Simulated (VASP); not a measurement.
# LaFeAsO with optB86b-vdW + U: from relaxation to properties, part 5 of 11

Aim: relax LaFeAsO with optB86b-vdW + U, compute its properties on that cell and hold them against experiment. The start is a cell from a database of measured crystal structures.

VASP 6.6.1; optB86b-vdW, DFT+U (Fe d 5 eV), spin-polarised from a ferromagnetic start; plane waves and PAW (La, Fe, As, O).

Still holding for the runs below: The magnetic state follows from one typed start and may not be the lowest. The k-mesh is coarse for a metal.

So far, moment of the cell, from the last line of the log (μB): step 2 (relaxing cell and atoms (optB86b-vdW + U)) 7.51; step 4 (single point with fields (optB86b-vdW + U)) 7.51.

**5. Bands along the symmetry lines (optB86b-vdW + U)**

The mesh alone shows little of the dispersion and can miss band extrema, so KPOINTS_OPT adds a path through the symmetry points after the self-consistent cycle.

INCAR reads:

```
SYSTEM = LaFeAsO
PREC = Accurate
ENCUT = 520
EDIFF = 1E-06
NELM = 150
ISMEAR = 0
SIGMA = 0.05
LREAL = .FALSE.
ALGO = Normal
GGA = MK
AGGAC = 0
LUSE_VDW = .TRUE.
PARAM1 = 0.1234
PARAM2 = 1
LASPH = .TRUE.
NBANDS = 59
ISPIN = 2
MAGMOM = 0.015 0.015 3.584 3.584 0.013 0.013 0.007 0.007
LDAU = .TRUE.
LDAUTYPE = 2
LDAUL = -1 2 -1 -1
LDAUU = 0 5 0 0
LDAUJ = 0 0 0 0
LDAUPRINT = 1
LMAXMIX = 6
AMIX = 0.2
BMIX = 1E-04
AMIX_MAG = 0.8
BMIX_MAG = 1E-04
LORBIT = 11
LWAVE = .FALSE.
LCHARG = .FALSE.
KPAR = 4
```

POSCAR reads:

```
LaFeAsO
1.0
    4.0754417468      0.0000000000      0.0000000000
    0.0000000000      4.0754417468      0.0000000000
    0.0000000000      0.0000000000      9.2213156343
La Fe As O
2 2 2 2
Direct
    0.5000000000      0.0000000000      0.1319873081
    0.0000000000      0.5000000000      0.8680126919
    0.0000000000      0.0000000000      0.5000000000
    0.5000000000      0.5000000000      0.5000000000
    0.5000000000      0.0000000000      0.6750568421
    0.0000000000      0.5000000000      0.3249431579
    0.0000000000      0.0000000000      0.0000000000
    0.5000000000      0.5000000000      0.0000000000
```

KPOINTS reads:

```
Automatic mesh
0
Gamma
6 6 3
0 0 0
```

KPOINTS_OPT reads:

```
Line mode
12
Line-mode
Reciprocal
  0.00000000   0.00000000   0.00000000 GAMMA
  0.00000000   0.50000000   0.00000000 X

  0.00000000   0.50000000   0.00000000 X
  0.50000000   0.50000000   0.00000000 M

  0.50000000   0.50000000   0.00000000 M
  0.00000000   0.00000000   0.00000000 GAMMA

  0.00000000   0.00000000   0.00000000 GAMMA
  0.00000000   0.00000000   0.50000000 Z

  0.00000000   0.00000000   0.50000000 Z
  0.00000000   0.50000000   0.50000000 R

  0.00000000   0.50000000   0.50000000 R
  0.50000000   0.50000000   0.50000000 A

  0.50000000   0.50000000   0.50000000 A
  0.00000000   0.00000000   0.50000000 Z

  0.00000000   0.50000000   0.00000000 X
  0.00000000   0.50000000   0.50000000 R

  0.50000000   0.50000000   0.00000000 M
  0.50000000   0.50000000   0.50000000 A
```

PAW data sets: La, Fe, As and O (PBE family, release 64).

On the command line:

```console
$ mpirun -np 4 vasp_std
```

The log of the run:

```text
[... set-up lines as in an earlier step ...]
 entering main loop
       N       E                     dE             d eps       ncg     rms          rms(c)
DAV:   1     0.636022927833E+03    0.63602E+03   -0.20656E+04  5234   0.138E+03
DAV:   2     0.109387481063E+03   -0.52664E+03   -0.43706E+03  4968   0.292E+02
DAV:   3    -0.319080546345E+02   -0.14130E+03   -0.12713E+03  5284   0.155E+02
DAV:   4    -0.489024333679E+02   -0.16994E+02   -0.16241E+02  7086   0.532E+01
DAV:   5    -0.498927466288E+02   -0.99031E+00   -0.97498E+00  8232   0.139E+01    0.274E+01
DAV:   6    -0.541994963377E+02   -0.43067E+01   -0.70991E+01  8344   0.693E+01    0.594E+01
DAV:   7    -0.388134052227E+02    0.15386E+02   -0.14042E+02  8040   0.640E+01    0.142E+01
DAV:   8    -0.391521597811E+02   -0.33875E+00   -0.11436E+01  7688   0.124E+01    0.114E+01
DAV:   9    -0.385408665569E+02    0.61129E+00   -0.10764E+01  8064   0.266E+01    0.800E+00
DAV:  10    -0.388109681634E+02   -0.27010E+00   -0.24764E+00  7365   0.714E+00    0.829E+00
DAV:  11    -0.385307992425E+02    0.28017E+00   -0.12965E+00  7824   0.703E+00    0.461E+00
DAV:  12    -0.388503041086E+02   -0.31950E+00   -0.81705E-01  8152   0.417E+00    0.290E+00
DAV:  13    -0.390032095532E+02   -0.15291E+00   -0.27269E-01  8333   0.276E+00    0.198E+00
DAV:  14    -0.390498615191E+02   -0.46652E-01   -0.23944E-01  7848   0.351E+00    0.107E+00
DAV:  15    -0.390824872363E+02   -0.32626E-01   -0.53685E-02  8141   0.135E+00    0.673E-01
DAV:  16    -0.390956786281E+02   -0.13191E-01   -0.22894E-02  7888   0.819E-01    0.304E-01
DAV:  17    -0.391008284738E+02   -0.51498E-02   -0.11058E-02  7301   0.578E-01    0.326E-01
DAV:  18    -0.390992854709E+02    0.15430E-02   -0.39372E-03  7789   0.500E-01    0.197E-01
DAV:  19    -0.390992147176E+02    0.70753E-04   -0.15495E-03  7984   0.251E-01    0.925E-02
DAV:  20    -0.390992660093E+02   -0.51292E-04   -0.54598E-04  8157   0.141E-01    0.504E-02
DAV:  21    -0.390993093989E+02   -0.43390E-04   -0.14104E-04  7128   0.668E-02    0.231E-02
DAV:  22    -0.390993160625E+02   -0.66636E-05   -0.24804E-05  8040   0.279E-02    0.124E-02
DAV:  23    -0.390993212410E+02   -0.51785E-05   -0.47840E-05  7328   0.258E-02    0.896E-03
DAV:  24    -0.390993195424E+02    0.16987E-05   -0.61673E-06  4976   0.107E-02    0.720E-03
DAV:  25    -0.390993173174E+02    0.22250E-05   -0.22945E-06  3842   0.727E-03    0.540E-03
DAV:  26    -0.390993160208E+02    0.12966E-05   -0.91100E-07  3551   0.891E-03    0.221E-03
DAV:  27    -0.390993156001E+02    0.42074E-06   -0.13137E-06  3471   0.489E-03
   1 F= -.39099316E+02 E0= -.39097631E+02  d E =-.336914E-02  mag=     7.5084
 Start KPOINTS_OPT (optional k-point list driver)
k-point batch [1-20\108]
       N       E                     dE             ncg
DAV:   1     0.946329856563E+04   -0.12383E+05     5191
DAV:   2    -0.843923989435E+03   -0.10307E+05     4872
DAV:   3    -0.325451079291E+04   -0.24106E+04     5290
DAV:   4    -0.356034836049E+04   -0.30584E+03     7337
DAV:   5    -0.357741969395E+04   -0.17071E+02     8584
DAV:   6    -0.357841311330E+04   -0.99342E+00     8080
DAV:   7    -0.357845799121E+04   -0.44878E-01     8632
DAV:   8    -0.357846010779E+04   -0.21166E-02     7896
DAV:   9    -0.357846019171E+04   -0.83923E-04     8232
DAV:  10    -0.357846019783E+04   -0.61156E-05     5760
DAV:  11    -0.357846019806E+04   -0.23765E-06     3720
[...]
k-point batch [101-108\108]
       N       E                     dE             ncg
DAV:   1     0.239650647062E+05   -0.12777E+05     2078
DAV:   2     0.199567587559E+05   -0.40083E+04     1976
DAV:   3     0.190399818822E+05   -0.91678E+03     2201
DAV:   4     0.189319473807E+05   -0.10803E+03     2901
DAV:   5     0.189256373155E+05   -0.63101E+01     3368
DAV:   6     0.189252476292E+05   -0.38969E+00     3248
DAV:   7     0.189252327808E+05   -0.14848E-01     3376
DAV:   8     0.189252321892E+05   -0.59165E-03     3176
DAV:   9     0.189252321685E+05   -0.20620E-04     3312
DAV:  10     0.189252321676E+05   -0.91275E-06     2024
```

Run time: 7.8 min. Hardware: 4 MPI ranks of AMD EPYC 9R45, shared host; peak memory 3.2 GiB; 31 min of CPU time.

Parts of OUTCAR (step 5):

```text
   k-points           NKPTS =     20   k-points in BZ     NKDIM =     20   number of bands    NBANDS=     59

   NELECT =      60.0000    total number of electrons

atom =   3  type =  2  l = 2

 onsite density matrix

spin component  1

  0.9537 -0.0000  0.0000  0.0000  0.0000
 -0.0000  0.9585 -0.0000  0.0000  0.0000
  0.0000 -0.0000  0.9622 -0.0000 -0.0000
  0.0000  0.0000 -0.0000  0.9585  0.0000
  0.0000  0.0000 -0.0000  0.0000  0.9579

spin component  2

  0.9042 -0.0000  0.0000 -0.0000  0.0000
 -0.0000  0.1293  0.0000  0.0000 -0.0000
  0.0000  0.0000  0.0605 -0.0000 -0.0000
 -0.0000  0.0000 -0.0000  0.1293 -0.0000
  0.0000 -0.0000 -0.0000 -0.0000  0.0588

 occupancies and eigenvectors

  o =  0.0588  v =  0.0000  0.0000  0.0000  0.0000  0.0000  0.0000  0.0000  0.0000  0.0000 -1.0000      0.0000  0.0000  0.0000  0.0000  0.0000  0.0000  0.0000  0.0000  0.0000  0.0000
  o =  0.0605  v =  0.0000  0.0000  0.0000  0.0000  0.0000  0.0000 -0.0000 -1.0000  0.0000 -0.0000      0.0000  0.0000  0.0000  0.0000  0.0000  0.0000  0.0000  0.0000  0.0000  0.0000
  o =  0.1293  v =  0.0000  0.0000  0.0000  0.0000  0.0000  0.0000  0.7088 -0.0000 -0.7054 -0.0000      0.0000  0.0000  0.0000  0.0000  0.0000  0.0000  0.0000  0.0000  0.0000  0.0000
  o =  0.1293  v =  0.0000  0.0000  0.0000  0.0000  0.0000  0.0000 -0.7054 -0.0000 -0.7088 -0.0000      0.0000  0.0000  0.0000  0.0000  0.0000  0.0000  0.0000  0.0000  0.0000  0.0000
  o =  0.9042  v =  0.0000  0.0000  0.0000  0.0000  0.0000  1.0000  0.0000  0.0000  0.0000  0.0000      0.0000  0.0000  0.0000  0.0000  0.0000  0.0000  0.0000  0.0000  0.0000  0.0000
  o =  0.9537  v =  1.0000  0.0000  0.0000  0.0000  0.0000  0.0000  0.0000  0.0000  0.0000  0.0000      0.0000  0.0000  0.0000  0.0000  0.0000  0.0000  0.0000  0.0000  0.0000  0.0000
  o =  0.9579  v =  0.0000  0.0000 -0.0000  0.0000  1.0000  0.0000  0.0000  0.0000  0.0000  0.0000      0.0000  0.0000  0.0000  0.0000  0.0000  0.0000  0.0000  0.0000  0.0000  0.0000
  o =  0.9585  v =  0.0000 -0.9591 -0.0000 -0.2831  0.0000  0.0000  0.0000  0.0000  0.0000  0.0000      0.0000  0.0000  0.0000  0.0000  0.0000  0.0000  0.0000  0.0000  0.0000  0.0000
  o =  0.9585  v =  0.0000 -0.2831  0.0000  0.9591 -0.0000  0.0000  0.0000  0.0000  0.0000  0.0000      0.0000  0.0000  0.0000  0.0000  0.0000  0.0000  0.0000  0.0000  0.0000  0.0000
  o =  0.9622  v =  0.0000 -0.0000  1.0000 -0.0000  0.0000  0.0000  0.0000  0.0000  0.0000  0.0000      0.0000  0.0000  0.0000  0.0000  0.0000  0.0000  0.0000  0.0000  0.0000  0.0000

atom =   4  type =  2  l = 2

 onsite density matrix

spin component  1

  0.9537 -0.0000  0.0000  0.0000  0.0000
 -0.0000  0.9585 -0.0000  0.0000 -0.0000
  0.0000 -0.0000  0.9622 -0.0000 -0.0000
  0.0000  0.0000 -0.0000  0.9585  0.0000
  0.0000 -0.0000 -0.0000  0.0000  0.9579

spin component  2

  0.9042 -0.0000  0.0000 -0.0000 -0.0000
 -0.0000  0.1293  0.0000  0.0000 -0.0000
  0.0000  0.0000  0.0605 -0.0000  0.0000
 -0.0000  0.0000 -0.0000  0.1293 -0.0000
 -0.0000 -0.0000  0.0000 -0.0000  0.0588

 occupancies and eigenvectors

  o =  0.0588  v =  0.0000  0.0000  0.0000  0.0000  0.0000  0.0000  0.0000  0.0000 -0.0000 -1.0000      0.0000  0.0000  0.0000  0.0000  0.0000  0.0000  0.0000  0.0000  0.0000  0.0000
  o =  0.0605  v =  0.0000  0.0000  0.0000  0.0000  0.0000  0.0000 -0.0000  1.0000  0.0000  0.0000      0.0000  0.0000  0.0000  0.0000  0.0000  0.0000  0.0000  0.0000  0.0000  0.0000
  o =  0.1293  v =  0.0000  0.0000  0.0000  0.0000  0.0000  0.0000 -0.0048  0.0000 -1.0000 -0.0000      0.0000  0.0000  0.0000  0.0000  0.0000  0.0000  0.0000  0.0000  0.0000  0.0000
  o =  0.1293  v =  0.0000  0.0000  0.0000  0.0000  0.0000  0.0000  1.0000  0.0000 -0.0048  0.0000      0.0000  0.0000  0.0000  0.0000  0.0000  0.0000  0.0000  0.0000  0.0000  0.0000
  o =  0.9042  v =  0.0000  0.0000  0.0000  0.0000  0.0000  1.0000  0.0000  0.0000  0.0000  0.0000      0.0000  0.0000  0.0000  0.0000  0.0000  0.0000  0.0000  0.0000  0.0000  0.0000
  o =  0.9537  v =  1.0000  0.0000  0.0000  0.0000  0.0000  0.0000  0.0000  0.0000  0.0000  0.0000      0.0000  0.0000  0.0000  0.0000  0.0000  0.0000  0.0000  0.0000  0.0000  0.0000
  o =  0.9579  v =  0.0000  0.0000  0.0000 -0.0000  1.0000  0.0000  0.0000  0.0000  0.0000  0.0000      0.0000  0.0000  0.0000  0.0000  0.0000  0.0000  0.0000  0.0000  0.0000  0.0000
  o =  0.9585  v =  0.0000  0.9742  0.0000 -0.2256 -0.0000  0.0000  0.0000  0.0000  0.0000  0.0000      0.0000  0.0000  0.0000  0.0000  0.0000  0.0000  0.0000  0.0000  0.0000  0.0000
  o =  0.9585  v =  0.0000  0.2256  0.0000  0.9742  0.0000  0.0000  0.0000  0.0000  0.0000  0.0000      0.0000  0.0000  0.0000  0.0000  0.0000  0.0000  0.0000  0.0000  0.0000  0.0000
  o =  0.9622  v =  0.0000  0.0000 -1.0000 -0.0000  0.0000  0.0000  0.0000  0.0000  0.0000  0.0000      0.0000  0.0000  0.0000  0.0000  0.0000  0.0000  0.0000  0.0000  0.0000  0.0000

 E-fermi :   6.2154

 spin component 1
 k-point     1 :       0.0000    0.0000    0.0000
  band No.  band energies     occupation
    ...
     28       3.3391      1.00000
     29       3.3391      1.00000
     30       4.7854      1.00000
     31       4.7854      1.00000
     32       5.9956      1.00000
     33       6.6071      0.00000
     34       6.6071      0.00000
     35       7.8707      0.00000
     36       8.1640      0.00000
     37       8.4554      0.00000
    ...

 k-point     2 :       0.1667    0.0000    0.0000
  band No.  band energies     occupation
    ...
     29       3.6077      1.00000
     30       3.7151      1.00000
     31       5.0040      1.00000
     32       5.5522      1.00000
     33       5.8480      1.00000
     34       6.5467      0.00000
     35       8.1405      0.00000
     36       8.5947      0.00000
     37       8.8717      0.00000
     38       9.0893      0.00000
    ...

Total vdW correction in eV:     10.0589910

  Total       -0.0028624     -0.0028624      0.0344578      0.0000000      0.0000000      0.0000000
  in kB       -0.0299428     -0.0299428      0.3604586      0.0000000      0.0000000      0.0000000
  external PRESSURE =       0.1001910 kB  Pullay stress =       0.0000000 kB

 POSITION                                       TOTAL-FORCE (eV/Angst)
 -----------------------------------------------------------------------------------
      2.03772      0.00000      1.21710         0.000000      0.000000     -0.002836
      0.00000      2.03772      8.00422        -0.000000      0.000000      0.002836
      0.00000      0.00000      4.61066        -0.000000      0.000000      0.000000
      2.03772      2.03772      4.61066        -0.000000     -0.000000      0.000000
      2.03772      0.00000      6.22491        -0.000000      0.000000     -0.000112
      0.00000      2.03772      2.99640        -0.000000     -0.000000      0.000112
      0.00000      0.00000      0.00000        -0.000000      0.000000      0.000000
      2.03772      2.03772      0.00000         0.000000     -0.000000      0.000000
 -----------------------------------------------------------------------------------
    total drift:                                0.000000      0.000000     -0.000000

  FREE ENERGIE OF THE ION-ELECTRON SYSTEM (eV)
  ---------------------------------------------------
  free  energy   TOTEN  =       -39.0993156001 eV

  energy  without entropy=      -39.0959464606  energy(sigma->0) =      -39.09763103

Total vdW correction in eV:     10.0589455

[... 9 parts as in an earlier step ...]

[... 13 further parts left out ...]
```

Spin-orbit coupling is off here; with elements this heavy it splits and shifts levels by tenths of an eV or more.

Numbers from this step:

- SCF cycles: 27
- bands: 59
- pressure: 0.01002 GPa

Spin up. Electronic bands along the path, in eV, zero at the Fermi level; # counts the bands kept:

```csv
point,#19,#20,#21,#22,#23,#24,#25,#26
Γ,-1.43,-0.22,0.39,0.39,1.66,1.95,2.24,2.30
0.45 of the way,-1.06,-1.04,-0.51,0.27,2.03,2.43,2.77,2.89
X,-1.19,-1.19,-0.28,-0.28,2.32,2.32,2.53,2.53
0.45 of the way,-1.63,-1.63,-1.24,-1.24,2.07,2.07,2.87,2.87
M,-2.59,-2.59,-2.26,-2.26,2.04,2.04,2.63,2.63
0.55 of the way,-2.33,-1.22,-0.83,-0.80,2.39,2.51,2.69,2.92
Γ,-1.43,-0.22,0.39,0.39,1.66,1.95,2.24,2.30
0.45 of the way,-1.38,-0.53,0.34,0.34,1.70,1.96,2.23,2.48
Z,-1.31,-0.99,0.26,0.26,1.79,2.00,2.11,2.71
0.45 of the way,-0.91,-0.77,-0.64,0.10,2.10,2.34,2.83,2.85
R,-1.04,-1.04,-0.26,-0.26,2.30,2.30,2.56,2.56
0.55 of the way,-2.03,-2.03,-1.54,-1.54,2.34,2.34,2.90,2.90
A,-2.67,-2.67,-2.06,-2.06,2.22,2.22,2.87,2.87
0.55 of the way,-2.19,-1.26,-0.70,-0.51,2.18,2.55,2.81,2.87
Z,-1.31,-0.99,0.26,0.26,1.79,2.00,2.11,2.71
jump to X,-1.19,-1.19,-0.28,-0.28,2.32,2.32,2.53,2.53
0.45 of the way,-1.13,-1.13,-0.27,-0.27,2.31,2.31,2.54,2.54
R,-1.04,-1.04,-0.26,-0.26,2.30,2.30,2.56,2.56
jump to M,-2.59,-2.59,-2.26,-2.26,2.04,2.04,2.63,2.63
0.45 of the way,-2.61,-2.61,-2.17,-2.17,2.11,2.11,2.70,2.70
A,-2.67,-2.67,-2.06,-2.06,2.22,2.22,2.87,2.87
```

Of the projections kept (La, Fe, As, O), the largest for each band there; the rest of the weight can lie on other orbitals:

```csv
point,#19,#20,#21,#22,#23,#24,#25,#26
Γ,As 0.60,As 0.51,As 0.63,As 0.63,La 0.70,Fe 0.43,As 0.55,La 0.87
X,As 0.52,As 0.52,As 0.60,As 0.60,La 0.80,La 0.80,La 0.77,La 0.77
M,O 0.54,O 0.54,As 0.51,As 0.51,La 0.49,La 0.49,La 0.82,La 0.82
Γ,As 0.60,As 0.51,As 0.63,As 0.63,La 0.70,Fe 0.43,As 0.55,La 0.87
Z,As 0.52,As 0.59,As 0.65,As 0.65,La 0.88,Fe 0.41,La 0.68,As 0.54
R,As 0.54,As 0.54,As 0.60,As 0.60,La 0.80,La 0.80,La 0.81,La 0.81
```

Spin down. The electronic bands at the labelled points (eV, zero at the Fermi level; # counts the bands kept):

```csv
point,#11,#12,#13,#14,#15,#16,#17,#18
Γ,-1.57,-1.52,-1.52,-1.39,0.64,0.78,1.00,1.79
0.45 of the way,-2.27,-1.52,-1.40,-0.88,0.67,1.10,1.30,1.72
X,-2.01,-2.01,-0.94,-0.94,0.91,0.91,1.64,1.64
0.45 of the way,-1.84,-1.84,-1.59,-1.59,0.28,0.28,1.65,1.65
M,-2.07,-2.07,-1.93,-1.93,-0.25,-0.25,1.77,1.77
0.55 of the way,-2.05,-1.91,-1.49,-1.41,0.45,0.85,1.49,1.71
Γ,-1.57,-1.52,-1.52,-1.39,0.64,0.78,1.00,1.79
0.45 of the way,-1.64,-1.45,-1.45,-1.39,0.53,0.85,1.01,1.79
Z,-1.69,-1.40,-1.40,-1.39,0.42,0.97,1.02,1.79
0.45 of the way,-2.06,-1.53,-1.47,-0.79,0.60,1.05,1.33,1.70
R,-1.92,-1.92,-0.97,-0.97,0.87,0.87,1.66,1.66
0.55 of the way,-2.00,-2.00,-1.76,-1.76,0.19,0.19,1.67,1.67
A,-1.93,-1.93,-1.92,-1.92,-0.30,-0.30,1.77,1.77
0.55 of the way,-2.00,-1.88,-1.39,-1.29,0.45,0.87,1.49,1.66
Z,-1.69,-1.40,-1.40,-1.39,0.42,0.97,1.02,1.79
jump to X,-2.01,-2.01,-0.94,-0.94,0.91,0.91,1.64,1.64
0.45 of the way,-1.97,-1.97,-0.95,-0.95,0.90,0.90,1.65,1.65
R,-1.92,-1.92,-0.97,-0.97,0.87,0.87,1.66,1.66
jump to M,-2.07,-2.07,-1.93,-1.93,-0.25,-0.25,1.77,1.77
0.45 of the way,-2.00,-2.00,-1.93,-1.93,-0.27,-0.27,1.77,1.77
A,-1.93,-1.93,-1.92,-1.92,-0.30,-0.30,1.77,1.77
```

Of the projections kept (La, Fe, As, O), the largest for each band there; the rest of the weight can lie on other orbitals:

```csv
point,#11,#12,#13,#14,#15,#16,#17,#18
Γ,Fe 0.48,As 0.62,As 0.62,Fe 1.00,Fe 0.34,Fe 0.78,Fe 0.89,Fe 0.96
X,As 0.50,As 0.50,Fe 0.55,Fe 0.55,Fe 0.86,Fe 0.86,Fe 0.84,Fe 0.84
M,As 0.54,As 0.54,Fe 0.85,Fe 0.85,Fe 0.84,Fe 0.84,Fe 0.99,Fe 0.99
Γ,Fe 0.48,As 0.62,As 0.62,Fe 1.00,Fe 0.34,Fe 0.78,Fe 0.89,Fe 0.96
Z,Fe 0.51,As 0.54,As 0.54,Fe 1.00,Fe 0.55,Fe 0.85,Fe 0.84,Fe 0.96
R,As 0.52,As 0.52,Fe 0.55,Fe 0.55,Fe 0.87,Fe 0.87,Fe 0.86,Fe 0.86
```

There is no gap at this level.

(Continued in part 6 of 11.)

[Lines on the potential files, build, host, timing and source positions are cut from VASP's logs without a mark.]

[Logs are printed without paths, hosts, clocks, repeated set-up lines and the standing remarks that a program may print on its own settings, such as how far it seeks lower states.]

[Hosts, paths, dates, database ids (printed as entryN), source tags and the programs' standing remarks are cut or masked in the printed files.]

[A measured line is paired with the nearest computed mode of its activity, which favours agreement.]

[In band tables of VASP the shares of atoms and orbitals are scaled to a sum of 1 inside the atoms' spheres.]
